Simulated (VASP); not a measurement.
Ca3GeO, 5 atoms in the cell. The cell holds a slab with vacuum, 5 atoms: a = 4.751 Å, b = 4.760 Å, c = 12.453 Å, α = 90.00°, β = 90.00°, γ = 89.89°. The cell was built by a generator and needn't be a form met in nature.

| Item | Value |
| --- | --- |
| Program | VASP 6.6.1 |
| Task | single point |
| Functional | PBE |
| Potentials or basis | VASP PAW PBE potentials, release 64 (Ca_sv, Ge_d, O) |
| Cutoff | 520 eV |
| k mesh | 3 × 3 × 2 |
| Occupations | methfessel-paxton, width 0.15 eV |
| Spin | no spin polarisation |
| Dipole correction | no |
| Further INCAR settings | ALGO = Normal; EDIFF = 1e-07; NBANDS = 33 |

Potentials or basis: VASP PAW PBE potentials, release 64 (Ca_sv, Ge_d, O).

Launch:

```bash
$ cat potpaw_PBE.64/Ca_sv/POTCAR potpaw_PBE.64/Ge_d/POTCAR potpaw_PBE.64/O/POTCAR > POTCAR
$ mpirun -np 1 vasp_std > vasp.out
```

Hardware: 1 thread of Intel(R) Xeon(R) 6975P-C (Granite Rapids) (shared host).

How long does it take, and how much memory?

It took 58 s on 1 thread of Intel(R) Xeon(R) 6975P-C (Granite Rapids), with other jobs on the host, peak memory 0.38 GiB. Counts: scf iterations 21, k points 10.
